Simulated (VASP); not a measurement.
Calculation: PBEsol GGA, VASP's PBE PAW potentials (set 64) (plane waves; VASP).

VASP ran on this input.

File KPOINTS:
```
Automatic
0
Gamma
7 7 4
```

File POSCAR:
```
HfSe2
1.0
  1.8529768545  -3.2094498023   0.0000000000
  1.8529768545   3.2094498023   0.0000000000
  0.0000000000   0.0000000000   6.1690674491
Hf Se
1 2
Cart
  0.0000000000   0.0000000000   0.0000000000
  1.8529768545   1.0698187404   1.5725012910
  1.8529768545  -1.0698187404   4.5965661581
```

### INCAR
```
! general
SYSTEM  = HfSe2
PREC    = Accurate
ENCUT   = 400
LREAL   = .False.
LASPH   = .True.

! electronic loop
EDIFF   = 1E-6
NELM    = 100
ALGO    = Normal
LMAXMIX = 6

! smearing
ISMEAR  = 0
SIGMA   = 0.05

! functional
GGA     = PS

! ions
IBRION  = 2
NSW     = 60
ISIF    = 3
EDIFFG  = -0.01

! output
LWAVE   = .False.
LCHARG  = .False.
```

POTCAR, in this order: Hf_pv Se (PBE.64 set). Program: vasp_std.

The run wrote:

File OSZICAR:
```
       N       E                     dE             d eps       ncg     rms          rms(c)
DAV:   1     0.766218975755E+02    0.76622E+02   -0.95749E+03   864   0.104E+03
DAV:   2    -0.191892880556E+02   -0.95811E+02   -0.94120E+02  1113   0.221E+02
DAV:   3    -0.234432044498E+02   -0.42539E+01   -0.42474E+01  1155   0.427E+01
DAV:   4    -0.234796444193E+02   -0.36440E-01   -0.36417E-01  1157   0.474E+00
DAV:   5    -0.234802163461E+02   -0.57193E-03   -0.57187E-03  1155   0.513E-01    0.482E+01
DAV:   6    -0.223073408732E+02    0.11729E+01   -0.40640E+00   973   0.963E+00    0.349E+01
DAV:   7    -0.222287358390E+02    0.78605E-01   -0.13624E+00  1071   0.731E+00    0.297E+00
DAV:   8    -0.221941778122E+02    0.34558E-01   -0.13844E-01  1015   0.247E+00    0.150E+00
DAV:   9    -0.221902094457E+02    0.39684E-02   -0.34058E-02  1127   0.112E+00    0.765E-01
DAV:  10    -0.221902640305E+02   -0.54585E-04   -0.25259E-03  1050   0.315E-01    0.118E-01
DAV:  11    -0.221903061251E+02   -0.42095E-04   -0.93085E-05  1142   0.668E-02    0.191E-01
DAV:  12    -0.221902802763E+02    0.25849E-04   -0.91837E-05  1029   0.563E-02    0.216E-02
DAV:  13    -0.221902810161E+02   -0.73981E-06   -0.66422E-06  1120   0.171E-02
   1 F= -.22190281E+02 E0= -.22190281E+02  d E =-.221903E+02
```

### OUTCAR
```
------------------------ aborting loop because EDIFF is reached ----------------------------------------
  FORCE on cell =-STRESS in cart. coord.  units (eV):
  Direction    XX          YY          ZZ          XY          YZ          ZX
  --------------------------------------------------------------------------------------
  Total       -0.0106290     -0.0106290      0.0173526      0.0000000      0.0000000     -0.0000000
  in kB       -0.2320873     -0.2320872      0.3789011      0.0000000      0.0000000     -0.0000000
  external PRESSURE =      -0.0284245 kB  Pullay stress =       0.0000000 kB
  volume of cell :       73.38
      direct lattice vectors                 reciprocal lattice vectors
     1.852976855 -3.209449802  0.000000000     0.269836074 -0.155789942  0.000000000
     1.852976855  3.209449802  0.000000000     0.269836074  0.155789942  0.000000000
     0.000000000  0.000000000  6.169067449     0.000000000  0.000000000  0.162099054
 POSITION                                       TOTAL-FORCE (eV/Angst)
 -----------------------------------------------------------------------------------
      0.00000      0.00000      0.00000        -0.000000     -0.000000      0.000000
      1.85298      1.06982      1.57250         0.000000      0.000000     -0.005167
      1.85298     -1.06982      4.59657         0.000000     -0.000000      0.005167
 -----------------------------------------------------------------------------------
    total drift:                               -0.000000     -0.000000      0.000000
  FREE ENERGIE OF THE ION-ELECTRON SYSTEM (eV)
  ---------------------------------------------------
  free  energy   TOTEN  =       -22.1902810161 eV

  energy  without entropy=      -22.1902808160  energy(sigma->0) =      -22.19028092

 reached required accuracy - stopping structural energy minimisation
```
(Selected blocks of OUTCAR.)

**OUTCAR**
```
 val. band max:        3.3373779215   @ k =   0.0000   0.0000   0.0000

 cond. band min:       3.6290281968   @ k =   0.4286   0.0000   0.5000


 Fermi energy:         3.4787306166

 k-point     1 :       0.0000    0.0000    0.0000
  band No.  band energies     occupation
      1     -27.9117      2.00000
      2     -27.8316      2.00000
      3     -27.8316      2.00000
      4     -10.4164      2.00000
      5      -8.9230      2.00000
      6      -2.0482      2.00000
      7       0.6579      2.00000
      8       0.6579      2.00000
      9       3.2410      2.00000
     10       3.3374      1.99994
     11       3.3374      1.99994
     12       4.6870      0.00000
     13       4.6870      0.00000
     14       4.8833      0.00000
     15       7.6189      0.00000

 k-point     2 :       0.1429    0.0000    0.0000
  band No.  band energies     occupation
      1     -27.9055      2.00000
      2     -27.8610      2.00000
      3     -27.8382      2.00000
      4     -10.2010      2.00000
      5      -8.9214      2.00000
      6      -1.7466      2.00000
      7       0.2888      2.00000
      8       0.7537      2.00000
      9       1.7676      2.00000
     10       2.7111      2.00000
     11       3.1306      2.00000
     12       4.5283      0.00000
     13       5.3306      0.00000
     14       5.3592      0.00000
     15       7.5538      0.00000

 k-point     3 :       0.2857    0.0000    0.0000
  band No.  band energies     occupation
      1     -27.9267      2.00000
      2     -27.8912      2.00000
      3     -27.8530      2.00000
      4      -9.6640      2.00000
      5      -8.9163      2.00000
      6      -1.0625      2.00000
      7      -0.3194      2.00000
      8       0.0423      2.00000
      9       0.8775      2.00000
     10       2.0623      2.00000
     11       2.2265      2.00000
     12       4.0766      0.00000
     13       6.0104      0.00000
     14       6.0765      0.00000
     15       8.3446      0.00000
...
```

Without a dispersion term in the relaxation, distances and binding between the weakly bound layers, chains or molecules are unreliable, and so is what depends on them. Unless said otherwise, spin-orbit coupling is left out, though it shifts the bands of the heavy elements here.

The compound is HfSe2 in the 1T layered structure. It was relaxed first. The start is the result of an earlier pass.
